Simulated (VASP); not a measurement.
Calculation: PBE GGA, VASP's PBE PAW potentials (set 64) (plane waves; VASP).

Input for VASP

KPOINTS:
```
Automatic mesh
0
Gamma
1 1 1
0 0 0
```

**INCAR**
```
LORBIT = 10
SYSTEM = Pb28Se26
LCHARG = .FALSE.
LMAXMIX = 4   ! l cut-off of mixed one-centre charges
NELM = 100   ! most electronic steps
ALGO = Fast
EDIFF = 1E-5
NELMIN = 4
LREAL = Auto
LWAVE = .FALSE.
NUPDOWN = 1
ISMEAR = 0
ENCUT = 400   ! plane-wave cut-off (eV)
LASPH = .TRUE.
NELECT = 267.0
SIGMA = 0.05   ! width (eV)
IBRION = 2   ! conjugate gradients
GGA = PE   ! PBE
ISPIN = 2   ! spin-polarised
EDIFFG = -0.03
NSW = 120
ISIF = 2
PREC = Normal
ISYM = 0
```

### POSCAR
```
Pb28Se26
1
   -0.0000000000     9.3058461119     9.3058461119
    9.3058461119    -0.0000000000     9.3058461119
    9.3058461119     9.3058461119    -0.0000000000
Pb Se
28 26
Direct
  0.9999709406   0.0000294270   0.0000071167
  0.0020495820   0.0025329529   0.3339619961
  0.9978107053   0.9973824918   0.6663254518
  0.9999960106   0.3437376743   0.0000252461
  0.9959086556   0.3346472424   0.3356836956
  0.9981879394   0.3341479037   0.6692994036
  0.9999494408   0.6562795361   0.9999917697
  0.0015059682   0.6660950780   0.3309716271
  0.0034446568   0.6658277150   0.6644254778
  0.3364448415   0.0021101416   0.0020442566
  0.3311577861   0.0059342937   0.3319640419
  0.3253414843   0.9997212530   0.6754101268
  0.3358514284   0.3354679020   0.9940966559
  0.3300975040   0.3297940355   0.3302358567
  0.4999571675   0.5000256623   0.5000383084
  0.3347678302   0.3163729568   0.6575235522
  0.3337068081   0.6642118733   0.0011016730
  0.3206007395   0.6715122256   0.3271473064
  0.3391486117   0.6863298212   0.6628019957
  0.6631722183   0.9982027912   0.9982082591
  0.6745469677   0.0005326717   0.3245033579
  0.6684085388   0.9944982682   0.6682164940
  0.6661126583   0.3359719656   0.9990896732
  0.6609292541   0.3137654778   0.3371727389
  0.6793016455   0.3286491715   0.6731510540
  0.6636420928   0.6649554216   0.0060893670
  0.6650023351   0.6839123586   0.3424375949
  0.6693268517   0.6706522766   0.6699185546
  0.1667507482   0.1697810241   0.1659492916
  0.1632846389   0.1656772318   0.5035045354
  0.1614775074   0.1680665356   0.8406937758
  0.1656955268   0.5000851831   0.1651451153
  0.1658016476   0.4975002119   0.4978846145
  0.1766546125   0.5006213959   0.8223564798
  0.1657468838   0.8375314525   0.1634827378
  0.1693210683   0.8329054441   0.4987661140
  0.1597273820   0.8311748942   0.8395712433
  0.5026728386   0.1662403697   0.1631074955
  0.4993278580   0.1555227503   0.4992350189
  0.5013878424   0.1693733914   0.8278636083
  0.4975787716   0.4973708093   0.1683667666
  0.5022544328   0.5029021715   0.8314671671
  0.4985919143   0.8308975947   0.1719029667
  0.5005140082   0.8447483433   0.5005173581
  0.4971862010   0.8341321958   0.8365696459
  0.8402753664   0.1689926530   0.1601241991
  0.8306237322   0.1671934696   0.5010135692
  0.8347416488   0.1624385130   0.8362930932
  0.8230928198   0.4996938021   0.1773592496
  0.8342175129   0.5027393800   0.5018495609
  0.8341208417   0.5000834918   0.8346509208
  0.8384056151   0.8321030193   0.1591754039
  0.8363681666   0.8346521462   0.4963123897
  0.8331327512   0.8303239368   0.8339750270
```

POTCAR, in this order: Pb Se (PBE.64 set). Program: vasp_gam. The INCAR's line for the spin-polarised start is left out here.

Output

OSZICAR:
```
       N       E                     dE             d eps       ncg     rms          rms(c)
DAV:   1     0.201898007608E+04    0.20190E+04   -0.91846E+04   656   0.113E+03
DAV:   2     0.903010097077E+02   -0.19287E+04   -0.18526E+04   976   0.204E+02
DAV:   3    -0.216818193866E+03   -0.30712E+03   -0.30223E+03   760   0.901E+01
DAV:   4    -0.232341770442E+03   -0.15524E+02   -0.15371E+02   840   0.201E+01
DAV:   5    -0.232774142743E+03   -0.43237E+00   -0.43156E+00   832   0.348E+00    0.363E+01
RMM:   6    -0.225011204590E+03    0.77629E+01   -0.18605E+01   664   0.510E+00    0.222E+01
RMM:   7    -0.226032111605E+03   -0.10209E+01   -0.24805E+01   685   0.508E+00    0.802E+00
RMM:   8    -0.225329596495E+03    0.70252E+00   -0.18735E+00   657   0.227E+00    0.598E+00
RMM:   9    -0.225214183726E+03    0.11541E+00   -0.12289E+00   673   0.134E+00    0.306E+00
RMM:  10    -0.225239937872E+03   -0.25754E-01   -0.18252E-01   722   0.581E-01    0.790E-01
RMM:  11    -0.225238255961E+03    0.16819E-02   -0.11671E-01   687   0.366E-01    0.269E-01
RMM:  12    -0.225241103866E+03   -0.28479E-02   -0.24317E-02   739   0.185E-01    0.327E-01
RMM:  13    -0.225240588537E+03    0.51533E-03   -0.38078E-03   671   0.857E-02    0.102E-01
RMM:  14    -0.225240898725E+03   -0.31019E-03   -0.25402E-03   677   0.612E-02    0.127E-01
RMM:  15    -0.225240758075E+03    0.14065E-03   -0.43762E-04   681   0.290E-02    0.513E-02
RMM:  16    -0.225240741886E+03    0.16189E-04   -0.30183E-04   662   0.214E-02    0.199E-02
RMM:  17    -0.225240748868E+03   -0.69822E-05   -0.61829E-05   540   0.101E-02
   1 F= -.22524075E+03 E0= -.22524075E+03  d E =-.225241E+03  mag=     1.0000
       N       E                     dE             d eps       ncg     rms          rms(c)
DAV:   1    -0.225240559499E+03    0.18239E-03   -0.31813E-03   712   0.882E-02    0.309E-02
RMM:   2    -0.225240575538E+03   -0.16039E-04   -0.20222E-04   657   0.229E-02    0.110E-02
RMM:   3    -0.225240578717E+03   -0.31787E-05   -0.32366E-05   433   0.889E-03    0.843E-03
RMM:   4    -0.225240579103E+03   -0.38577E-06   -0.56370E-06   380   0.352E-03
   2 F= -.22524058E+03 E0= -.22524058E+03  d E =0.169766E-03  mag=     1.0000
       N       E                     dE             d eps       ncg     rms          rms(c)
DAV:   1    -0.225240771353E+03   -0.19264E-03   -0.18674E-03   752   0.682E-02    0.234E-02
RMM:   2    -0.225240780651E+03   -0.92977E-05   -0.11838E-04   631   0.178E-02    0.819E-03
RMM:   3    -0.225240782038E+03   -0.13873E-05   -0.15427E-05   398   0.661E-03    0.594E-03
RMM:   4    -0.225240782126E+03   -0.87757E-07   -0.26846E-06   307   0.256E-03
   3 F= -.22524078E+03 E0= -.22524078E+03  d E =-.332572E-04  mag=     1.0000
```

File OUTCAR:
```
------------------------ aborting loop because EDIFF is reached ----------------------------------------
  FORCE on cell =-STRESS in cart. coord.  units (eV):
  Direction    XX          YY          ZZ          XY          YZ          ZX
  --------------------------------------------------------------------------------------
  Total      -13.2059183    -12.3069601    -13.4377646      0.2588865      0.8077467      2.6755541
  in kB      -13.1274869    -12.2338677    -13.3579563      0.2573489      0.8029494      2.6596637
  external PRESSURE =     -12.9064370 kB  Pullay stress =       0.0000000 kB
  volume of cell :     1611.75
      direct lattice vectors                 reciprocal lattice vectors
     0.000000000  9.305846112  9.305846112    -0.053729666  0.053729666  0.053729666
     9.305846112  0.000000000  9.305846112     0.053729666 -0.053729666  0.053729666
     9.305846112  9.305846112  0.000000000     0.053729666  0.053729666 -0.053729666
  FREE ENERGIE OF THE ION-ELECTRON SYSTEM (eV)
  ---------------------------------------------------
  free  energy   TOTEN  =      -225.2407821256 eV

  energy  without entropy=     -225.2407799226  energy(sigma->0) =     -225.24078102

 total charge

# of ion       s       p       d       tot
------------------------------------------
    1        1.792   1.007   0.112   2.911
    2        1.773   0.976   0.106   2.855
    3        1.773   0.976   0.106   2.855
    4        1.775   0.971   0.104   2.850
    5        1.774   0.972   0.105   2.850
    6        1.772   0.980   0.107   2.860
    7        1.775   0.971   0.104   2.850
    8        1.772   0.980   0.107   2.859
    9        1.774   0.972   0.105   2.850
   10        1.774   0.974   0.105   2.853
   11        1.775   0.975   0.106   2.856
   12        1.769   0.988   0.108   2.865
   13        1.773   0.972   0.104   2.849
   14        1.776   0.978   0.106   2.860
   15        1.721   1.380   0.049   3.150
   16        1.756   1.071   0.105   2.933
   17        1.773   0.978   0.107   2.858
   18        1.760   1.061   0.107   2.927
   19        1.757   1.069   0.105   2.932
   20        1.774   0.974   0.105   2.853
   21        1.769   0.988   0.108   2.865
   22        1.775   0.975   0.106   2.856
   23        1.773   0.978   0.107   2.857
   24        1.757   1.069   0.105   2.931
   25        1.760   1.060   0.106   2.926
   26        1.773   0.972   0.105   2.850
   27        1.756   1.072   0.105   2.933
   28        1.776   0.978   0.106   2.860
   29        1.479   2.300   0.014   3.793
   30        1.480   2.298   0.014   3.792
   31        1.480   2.293   0.016   3.789
   32        1.479   2.300   0.014   3.794
   33        1.480   2.299   0.015   3.794
   34        1.478   2.287   0.013   3.778
   35        1.480   2.298   0.016   3.794
   36        1.479   2.295   0.014   3.789
   37        1.480   2.293   0.016   3.789
   38        1.479   2.298   0.014   3.792
   39        1.481   2.302   0.017   3.801
   40        1.479   2.293   0.014   3.786
   41        1.479   2.297   0.015   3.791
   42        1.479   2.297   0.015   3.791
   43        1.479   2.293   0.014   3.786
   44        1.481   2.302   0.017   3.801
   45        1.479   2.299   0.014   3.792
   46        1.480   2.293   0.016   3.789
   47        1.479   2.295   0.014   3.789
   48        1.480   2.299   0.016   3.794
   49        1.478   2.287   0.013   3.778
   50        1.480   2.299   0.015   3.794
   51        1.479   2.300   0.014   3.793
   52        1.480   2.292   0.016   3.789
   53        1.480   2.298   0.014   3.792
   54        1.479   2.300   0.014   3.793
--------------------------------------------------
tot         87.995  88.022   3.297 179.315

 magnetization (x)

# of ion       s       p       d       tot
------------------------------------------
    1        0.000   0.066   0.001   0.067
    2       -0.000  -0.000   0.000  -0.000
    3       -0.000  -0.000   0.000  -0.000
    4       -0.000  -0.000   0.000  -0.000
    5       -0.000   0.000   0.000   0.000
    6        0.000  -0.001   0.000   0.000
    7       -0.000  -0.000   0.000  -0.000
    8        0.000  -0.001   0.000   0.000
    9       -0.000   0.000   0.000   0.000
   10       -0.000  -0.001   0.000  -0.000
   11        0.000   0.000  -0.000   0.001
   12       -0.000  -0.000   0.000  -0.001
   13       -0.000   0.000   0.000   0.000
   14        0.000   0.000   0.000   0.000
   15        0.003   0.310   0.002   0.315
   16       -0.001  -0.002   0.002  -0.001
   17        0.001  -0.001   0.000   0.000
   18        0.011   0.077   0.007   0.096
   19        0.001   0.007   0.002   0.010
   20        0.000  -0.000   0.000  -0.000
   21       -0.000  -0.000   0.000  -0.001
   22        0.000   0.000  -0.000   0.001
   23        0.001  -0.001   0.000   0.000
   24        0.001   0.007   0.002   0.010
   25        0.011   0.077   0.007   0.096
   26       -0.000   0.000   0.000   0.000
   27       -0.001  -0.002   0.002  -0.001
...
```
(Selected blocks of OUTCAR.)

### CONTCAR
```
Pb28Se26
   1.00000000000000
     0.0000000000000000    9.3058461118999993    9.3058461118999993
     9.3058461118999993    0.0000000000000000    9.3058461118999993
     9.3058461118999993    9.3058461118999993    0.0000000000000000
  Pb              Se
    28    26
Direct
     0.0000096314497795    0.9999875467477337    0.9999984358559637
     0.0020460642854172    0.0025362884112157    0.3339637020190458
     0.9978049664987103    0.9973870080629419    0.6663256606650060
     0.0000038386252966    0.3437337050997015    0.0000210762676713
     0.9959053683926244    0.3346496096448373    0.3356851613239934
     0.9981832032750454    0.3341505333365375    0.6692994428881723
     0.9999783692121944    0.6562793787713200    0.9999834861220164
     0.0015018846993077    0.6660960416954550    0.3309746910261341
     0.0034489563841817    0.6658260561578356    0.6644266422961443
     0.3364404047695992    0.0021149969256723    0.0020462300090790
     0.3311526874427995    0.0059372297132114    0.3319654452896134
     0.3253382543246272    0.9997248254759949    0.6754110506957709
     0.3358508284620441    0.3354700214063459    0.9940960862748430
     0.3300943598157964    0.3297961340624437    0.3302373449151361
     0.4999937048503580    0.5000033349555955    0.5000059613060112
     0.3347755562530663    0.3163646214786587    0.6575271608259340
     0.3337039470912024    0.6642119288871131    0.0011045521519943
     0.3205994636154770    0.6715129757510360    0.3271476467817184
     0.3391454273814854    0.6863345761239996    0.6628031261033323
     0.6631707258120865    0.9982049996900876    0.9982109354556647
     0.6745461071102281    0.0005307834278657    0.3245066664102272
     0.6684080748118794    0.9944907576332549    0.6682223416248135
     0.6661119897210592    0.3359723974636893    0.9990869576618538
     0.6609258934639015    0.3137640479367239    0.3371732032398134
     0.6792962556185693    0.3286499372712105    0.6731516143554584
     0.6636402518719556    0.6649547305729410    0.0060926266348751
     0.6649973460834040    0.6839146397962619    0.3424339991479521
     0.6693226049555181    0.6706536790877669    0.6699186257557829
     0.1667487958299241    0.1697822915291437    0.1659502956451612
     0.1632830348137776    0.1656796482884594    0.5035056041233767
     0.1614740707002794    0.1680673962675029    0.8406955810534569
     0.1656924640318693    0.5000881585361057    0.1651460496791355
     0.1658021999447007    0.4975005169066875    0.4978860821741547
     0.1766561406039636    0.5006213386486599    0.8223570175013104
     0.1657420027065390    0.8375365213839004    0.1634859547274892
     0.1693211820138498    0.8329068864799843    0.4987658598997138
     0.1597257409733711    0.8311769752483250    0.8395741786755978
     0.5026699943074587    0.1662439310664314    0.1631081450201055
     0.4993247103214575    0.1555219712511676    0.4992376219241083
     0.5013866006565595    0.1693731529695501    0.8278639485859594
     0.4975788183928380    0.4973697835903174    0.1683661174489473
     0.5022518459798134    0.5029053154697538    0.8314668888041709
     0.4985897266209755    0.8309002245491421    0.1719037688433120
     0.5005115389487584    0.8447514517891128    0.5005188911043777
     0.4971828724782373    0.8341340105101187    0.8365701123835161
     0.8402734545367918    0.1689945138104021    0.1601235542148643
     0.8306198131888357    0.1671964442656673    0.5010141545780711
     0.8347397362459735    0.1624401668739439    0.8362937103495984
     0.8230852453500181    0.4996973676695530    0.1773615653837241
     0.8342124949035216    0.5027404814589105    0.5018516418622720
     0.8341177616529788    0.5000871849172078    0.8346496834506327
     0.8384058901879924    0.8321033419626885    0.1591762391604681
     0.8363693612187483    0.8346532333707983    0.4963129722331517
     0.8331313371131349    0.8303269055989688    0.8339744877693080
```

The cell is charged, with a uniform compensating background. The supercell is sampled at Γ alone, which is coarse: total energies, pressure and levels can be off, energies of defects by several tenths of an eV. The run has a spin-polarised start.

The cell is a supercell of rock-salt PbSe with an antisite defect, Pb on a Se site (Pb_Se), charge +1.
